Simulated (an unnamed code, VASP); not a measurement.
**Ta (Ta wire along [100], 4 atoms a period): VASP beside the unnamed code**

Wanted: the spread between two codes on one cell, functional and k mesh. Of the first pair: The structure shown is the start of the unnamed-code relaxation below; VASP solves that cell, so the two are compared at the walk's first step.

Calculated with the unnamed code; plane waves, with VASP 6.6.1 beside it; PBE.

### Step 1. Set-up

The cell holds 4 atoms: 4 Ta. Its edges and angles: a = 10.120 Å, b = 10.120 Å, c = 3.320 Å, α = 90.0°, β = 90.0°, γ = 90.0°. Vacuum lies along a and b. The structure's axis is c.

As a file:

```cif
data_structure
_symmetry_space_group_name_H-M 'P 1'
_symmetry_Int_Tables_number 1
_cell_length_a 10.1200
_cell_length_b 10.1200
_cell_length_c 3.3200
_cell_angle_alpha 90.000
_cell_angle_beta 90.000
_cell_angle_gamma 90.000
_cell_volume 340.02
loop_
_atom_site_label
_atom_site_type_symbol
_atom_site_fract_x
_atom_site_fract_y
_atom_site_fract_z
_atom_site_occupancy
Ta1 Ta 0.33597 0.50000 0.00000 1
Ta2 Ta 0.66403 0.50000 0.00000 1
Ta3 Ta 0.50000 0.33597 0.50000 1
Ta4 Ta 0.50000 0.66403 0.50000 1
```

### Step 2. The unnamed code: relaxation, PBE

The unnamed code runs on its PAW soft_1 files.

The two programs are compared at the cell with which this relaxation starts, whose forces are those of its first step.

input.yaml

```yaml
crystal:
  lattice:
    - [10.12, 0.0, 0.0]
    - [0.0, 10.12, 0.0]
    - [0.0, 0.0, 3.32]
  atoms:
    - { symbol: Ta, position: [0.335968379, 0.5, 0.0] }
    - { symbol: Ta, position: [0.664031621, 0.5, 0.0] }
    - { symbol: Ta, position: [0.5, 0.335968379, 0.5] }
    - { symbol: Ta, position: [0.5, 0.664031621, 0.5] }
kpoints:
  mp_grid: { grid: [1, 1, 25] }
scf:
  occupations: { method: fermi_dirac, width: 0.05 }
hamiltonian:
  xc: pbe
  pseudopotentials: { kind: paw, paw: { folder: soft_1 } }
relax:
  cell: { fix: [a, b, alpha, beta, gamma] }
  max_steps: 45
  f_tol: 0.03
```

Started as:

```sh
$ dft run input.yaml --threads 4 --pin off --max-ram 16384MiB --backend cpu --events-out ev --progress --plain --runs-dir out
```

Numbers of over 12 decimals in the logs are rounded to 6 here.

The log of the run:

```text
Engine: dft, x86_64-unknown-linux-gnu
Pseudopotentials: kind: paw
Pseudopotential: Ta, paw, valence charge 13, recommended cutoff 420 eV (normal), soft_1/Ta.paw
Functional definition: PBE
  parameter kappa = 0.804
  parameter beta = 0.066725
  exchange = pbe_x(kappa = kappa, mu = beta*pi^2/3)
  correlation = pbe_c(beta = beta)
Crystal: 4 atoms, lattice volume = 340.016 Å³
Basis set: ecut = 420 eV, 6687 PW (Γ), exchange–correlation on 144×144×48 points (8 copies of the dense FFT grid, shifted against one another)
Bands: 32, of which v1, the nominal top of the filled ones, is band 26 counted from 1 (25 counted from 0)
Symmetry: 16 space group operations
Space group: P42/mmc (ITA 131), of the structure as read, at distance tolerance 7.0e-5 Å
k-points: 13 of 25
Non-local potential: Ta, projectors of the file, l = 0: 3, l = 1: 2, l = 2: 2, l = 3: 1
PAW form: soft (Blöchl's): semilocal exchange-correlation on the pseudo side does not see the compensation charge
PAW one-centre angular grid: Ta, 590 points (default); XC on 64 Gauss nodes
Initial density: superposition of atomic densities (neutral atoms: chi_scale 0, normalization atom)
Initial wavefunctions: pseudopotential atomic-orbital guess
Functional: x = pbe(κ = 0.804, μ = 0.219515), c = pbe(β = 0.066725)
SCF iter   1: F=—  HF=-39728.725690 eV  |F-HF|=—  |Δ(HF+E_count)|=         —  Δρ=3.81e-2  dr2=2.22e1  ethr=3.10e-3  ⟨swp⟩=9.1  Hψ=1893  notcnv=0
preconditioner: auto → Resta (q_TF=auto, 1.995 Å⁻¹)  ε∞=6.9  [insulator: Δε(μ)=0.527 eV  Ē_g=3.702 eV  σ=0.050 eV  W_gap=0.99  n_scr=46 (ndim 8)  ℏωp=9.0 eV  f_vac=0.537  D(μ)=0.08/eV (n_scr^D=0)  ε∞_Penn≈6.9  vacuum switching on, ρ_ref=9.9e-4 e/Å³]
SCF iter   2: F=—  HF=-39724.290521 eV  |F-HF|=—  |Δ(HF+E_count)|=    4.44e0  Δρ=1.80e-2  dr2=4.42e0  ethr=3.10e-3  ⟨swp⟩=5.0  Hψ=1079  notcnv=0
preconditioner: auto → LDOS  [metal: Δε(μ)=0.107 eV  Ē_g=3.082 eV  σ=0.050 eV  W_gap=0.45  n_scr=46 (ndim 8)  ℏωp=9.0 eV  f_vac=0.513  D(μ)=2.37/eV (n_scr^D=8)  β→1.0]
SCF iter   3: F=—  HF=-39723.548704 eV  |F-HF|=—  |Δ(HF+E_count)|=   7.42e-1  Δρ=7.57e-3  dr2=2.57e-1  ethr=3.10e-3  ⟨swp⟩=4.1  Hψ=899  notcnv=0
SCF iter   4: F=—  HF=-39723.479974 eV  |F-HF|=—  |Δ(HF+E_count)|=   6.87e-2  Δρ=2.26e-3  dr2=6.10e-2  ethr=4.93e-4  ⟨swp⟩=2.4  Hψ=758  notcnv=0
SCF iter   5: F=—  HF=-39723.477043 eV  |F-HF|=—  |Δ(HF+E_count)|=   2.93e-3  Δρ=9.73e-4  dr2=1.13e-2  ethr=1.17e-4  ⟨swp⟩=2.9  Hψ=695  notcnv=0
SCF iter   6: F=—  HF=-39723.476961 eV  |F-HF|=—  |Δ(HF+E_count)|=   8.18e-5  Δρ=2.76e-4  dr2=5.74e-4  ethr=2.17e-5  ⟨swp⟩=2.0  Hψ=547  notcnv=0
SCF iter   7: F=—  HF=-39723.476938 eV  |F-HF|=—  |Δ(HF+E_count)|=   2.35e-5  Δρ=6.76e-5  dr2=2.84e-5  ethr=1.10e-6  ⟨swp⟩=2.4  Hψ=647  notcnv=0
SCF iter   8: F=—  HF=-39723.477123 eV  |F-HF|=—  |Δ(HF+E_count)|=   1.85e-4  Δρ=1.15e-5  dr2=1.01e-6  ethr=5.46e-8  ⟨swp⟩=2.2  Hψ=547  notcnv=0
SCF iter   9: F=—  HF=-39723.477123 eV  |F-HF|=—  |Δ(HF+E_count)|=   3.04e-7  Δρ=4.44e-6  dr2=1.66e-7  ethr=1.92e-10  ⟨swp⟩=6.2  Hψ=1756  notcnv=0
SCF iter  10: F=-39723.477123 eV  HF=-39723.477123 eV  |F-HF|=6.26e-10  |Δ(HF+E_count)|=   1.47e-8  Δρ=5.40e-7  dr2=1.50e-9  ethr=1.92e-10  ⟨swp⟩=5.2  Hψ=1377  notcnv=0
SCF 1 converged in 10 iterations: F = -39723.477123 eV  dr2 = 1.50e-9
  greatest PAW one-centre occupation: 0.999 electrons in one spin orbital (limit 2), on the Ta atom at site 3 (counted from 0), in its partial waves of l = 0
relax step   1: F+E_penalty+E_count = -39723.47712319 eV  Δ(F+E_penalty+E_count) = +0.000e0 eV  max|allowed force component| = 3.258e0 eV/Å  Δτ_max = 0.0000 Å  P = -6.116 GPa  Ω = 340.016 Å³  fix = [a, b, alpha, beta, gamma]  reactions: a -5.190, b -5.190 GPa  (10 SCF iters, dr2 threshold 1.00e-7 eV, accepted)
[...]
relax step   5: F+E_penalty+E_count = -39724.98301199 eV  Δ(F+E_penalty+E_count) = +1.330e-1 eV  max|allowed force component| = 1.474e0 eV/Å  Δτ_max = 0.0832 Å  P = +1.547 GPa  Ω = 329.637 Å³  energy of the carried Pulay correction = +4.360e-4 eV  fix = [a, b, alpha, beta, gamma]  (7 SCF iters, dr2 threshold 3.35e-7 eV, rejected (line search))
[...]
relax step   6: F+E_penalty+E_count = -39725.13787886 eV  Δ(F+E_penalty+E_count) = -2.188e-2 eV  max|allowed force component| = 1.255e-2 eV/Å  Δτ_max = 0.0239 Å  P = -0.013 GPa  Ω = 323.052 Å³  energy of the carried Pulay correction = +7.196e-4 eV  fix = [a, b, alpha, beta, gamma]  reactions: a -0.047, b -0.047 GPa  (10 SCF iters, accepted)
[...]
relax step   7: F+E_penalty+E_count = -39725.13786176 eV  Δ(F+E_penalty+E_count) = +1.710e-5 eV  max|allowed force component| = 1.586e-2 eV/Å  Δτ_max = 0.0024 Å  P = -0.019 GPa  Ω = 323.785 Å³  energy of the carried Pulay correction = +6.878e-4 eV  fix = [a, b, alpha, beta, gamma]  reactions: a -0.006, b -0.006 GPa  (6 SCF iters, dr2 threshold 8.16e-9 eV, accepted)
[...]
relax step   8: F+E_penalty+E_count = -39725.13716865 eV  Δ(F+E_penalty+E_count) = +6.931e-4 eV  max|allowed force component| = 1.614e-2 eV/Å  Δτ_max = 0.0000 Å  P = -0.018 GPa  Ω = 323.785 Å³  fix = [a, b, alpha, beta, gamma]  reactions: a -0.005, b -0.005 GPa  stress off target by 4.47e-2 GPa on what of the cell is left free  SCF on the basis re-selected at this cell (its energy is not comparable with the rows above)  (6 SCF iters)
basis re-selected at this cell: Δ(F+E_penalty+E_count) = +6.931e-4 eV, ΔP = +0.001 GPa vs the last step (what re-selecting the basis moved, of the pressure what is left beyond the Pulay correction that the steps carried, after the strain that the cell walked since its last selection, with what the two solves' SCF thresholds leave and, on support functions, any second-order correction that the steps lacked; it is no m [...]
SCF converged after 6 iterations
Free energy (F): -39725.137169 eV
Harris-Foulkes:  -39725.137169 eV  (|F-HF|=2.91e-11)
Internal energy: -39725.095912 eV  (E = F + TS)
E sigma→0 (E₀):  -39725.116540 eV
Entropy (-TS):   -0.041257 eV (-10.314 meV/atom)
Fermi energy:    1.707996 eV
--- Per-component energies (eV) ---
  E_band       = -1318.876999
  E_kinetic    = 1574.119802
  E_local      = -14428.373294  (includes V_loc(G=0)·N_el)
  E_nonlocal   = -42.813962
  E_hartree    = 6457.759046
  E_xc         = -1279.128267
  E_vxc        = -926.424860  (∫ρ·V_xc dr)
  E_paw        = -33217.860704  (= ΣΔE_a)
  E_vpaw       = -410.903616  (= ΣTr[D̂ρ^β])
  E_aug_tail   = 0.000366  (compensation charges beyond the density's cutoff)
  E_ewald      = 1211.201101
  E_smearing   = -0.041257  (= −TS)
  E_closure    = -0.000000  (closes the sum)
  Σ components = -39725.137169   (vs F -39725.137169, Δ=0.00e0)
--- Forces (eV/Å), atoms counted from 1 ---
  atom   1  Ta    -0.01614044     0.00000000     0.00000000
  atom   2  Ta     0.01614044     0.00000000     0.00000000
  atom   3  Ta     0.00000000    -0.01614044     0.00000000
  atom   4  Ta     0.00000000     0.01614044     0.00000000
  max |Σ_I F_I| component: 0.00e0 eV/Å
--- Stress (GPa, compression-positive) ---
       -0.004847       0.000000       0.000000
        0.000000      -0.004847       0.000000
        0.000000       0.000000      -0.044687
  P = ⅓ Tr σ = -0.0181 GPa (-0.181 kbar)
--- Relaxed structure (7 steps of the walk, 6 accepted, 1 SCFs on fresh bases) ---
  F+E_penalty+E_count = -39725.13716865 eV   max|allowed force component| = 1.614e-2 eV/Å   (the final SCF, on the basis selected at the relaxed cell)
  cell:  # Å, volume = 323.7851 Å³
    - [10.12, 0.0, 0.0]
    - [0.0, 10.12, 0.0]
    - [0.0, 0.0, 3.161520]
  atoms:
    - { symbol: Ta, position: [0.351785, 0.5, 0.0] }
    - { symbol: Ta, position: [0.648215, 0.5, 0.0] }
    - { symbol: Ta, position: [0.5, 0.351785, 0.5] }
    - { symbol: Ta, position: [0.5, 0.648215, 0.5] }
```

The job ended after 13 s (4 threads of Intel Xeon Platinum 8375C at 2.90GHz (Ice Lake), shared host; peak memory 0.73 GiB).

The column dr2 measures how far the density is from self-consistency, as an energy; F and HF (Harris–Foulkes) agree once it is small.

### Step 3. VASP: single point, PBE, start cell, pair 1

The same cell, functional, mesh and smearing now go to VASP, with its own data sets.

Lines of VASP's logs that name or quote its potential files are left out.

INCAR

```
SYSTEM = Ta
PREC = Accurate
ENCUT = 400
EDIFF = 1E-06
NELM = 120
ISMEAR = -1
SIGMA = 0.05
LREAL = .FALSE.
ALGO = Normal
GGA = PE
NBANDS = 28
LASPH = .TRUE.
LORBIT = 11
LWAVE = .FALSE.
LCHARG = .FALSE.
ISIF = 2
GGA_COMPAT = .FALSE.
```

POSCAR

```
Ta
1.0
   10.1200000000      0.0000000000      0.0000000000
    0.0000000000     10.1200000000      0.0000000000
    0.0000000000      0.0000000000      3.3200000000
Ta
4
Direct
    0.3359683794      0.5000000000      0.0000000000
    0.6640316206      0.5000000000      0.0000000000
    0.5000000000      0.3359683794      0.5000000000
    0.5000000000      0.6640316206      0.5000000000
```

KPOINTS

```
Automatic mesh
0
Gamma
1 1 25
0 0 0
```

PAW data sets: Ta_pv (PBE family, release 64).

Started as:

```sh
$ mpirun -np 1 vasp_std
```

The log of the run:

```text
[banner, memory and clock lines left out]
running    1 mpi-ranks, on    1 nodes
 distrk:  each k-point on    1 cores,    1 groups
 distr:  one band on    1 cores,    1 groups

 POSCAR found type information on POSCAR Ta
 POSCAR found :  1 types and       4 ions
 LDA part: xc-table for (Slater+PW92), standard interpolation
 POSCAR, INCAR and KPOINTS ok, starting setup
 FFT: planning ... GRIDC
 FFT: planning ... GRID_SOFT
 FFT: planning ... GRID
 WAVECAR not read
 entering main loop
       N       E                     dE             d eps       ncg     rms          rms(c)
DAV:   1     0.218954736580E+03    0.21895E+03   -0.21310E+04  1024   0.102E+03
DAV:   2    -0.256499579079E+02   -0.24460E+03   -0.24006E+03   904   0.263E+02
DAV:   3    -0.420764901598E+02   -0.16427E+02   -0.15438E+02   940   0.519E+01
DAV:   4    -0.431116187995E+02   -0.10351E+01   -0.98544E+00  1088   0.962E+00
DAV:   5    -0.431580676702E+02   -0.46449E-01   -0.45815E-01  1024   0.161E+00    0.179E+01
DAV:   6    -0.384395525952E+02    0.47185E+01   -0.12292E+01   820   0.173E+01    0.727E+00
DAV:   7    -0.378544352063E+02    0.58512E+00   -0.34500E+00  1000   0.825E+00    0.156E+00
DAV:   8    -0.378374105932E+02    0.17025E-01   -0.54204E-01   916   0.410E+00    0.602E-01
DAV:   9    -0.378212983381E+02    0.16112E-01   -0.80926E-02   976   0.137E+00    0.395E-01
DAV:  10    -0.378248124370E+02   -0.35141E-02   -0.28572E-02  1076   0.636E-01    0.163E-01
DAV:  11    -0.378266272662E+02   -0.18148E-02   -0.85418E-03   900   0.448E-01    0.754E-02
DAV:  12    -0.378286512923E+02   -0.20240E-02   -0.23858E-03   920   0.197E-01    0.333E-02
DAV:  13    -0.378291044283E+02   -0.45314E-03   -0.34271E-04  1120   0.807E-02    0.195E-02
DAV:  14    -0.378294734126E+02   -0.36898E-03   -0.32208E-04   876   0.595E-02    0.124E-02
DAV:  15    -0.378295186997E+02   -0.45287E-04   -0.45814E-05   840   0.232E-02    0.460E-03
DAV:  16    -0.378295386086E+02   -0.19909E-04   -0.16903E-05   784   0.145E-02    0.442E-03
DAV:  17    -0.378295435684E+02   -0.49598E-05   -0.58357E-06   816   0.822E-03    0.108E-03
DAV:  18    -0.378295438104E+02   -0.24198E-06   -0.11474E-06   624   0.401E-03
   1 F= -.37829544E+02 E0= -.37802777E+02  d E =-.535337E-01
```

(Continued in part 2 of 2.)

[Lines on the potential files, build, host, timing and source positions are cut from VASP's logs without a mark.]

[Logs are printed without paths, hosts, clocks, repeated set-up lines and the standing remarks that a program may print on its own settings, such as how far it seeks lower states.]

[Hosts, paths, dates, database ids (printed as entryN), source tags and the programs' standing remarks are cut or masked in the printed files.]

[VASP runs that did not converge can be left out without a line of their own.]
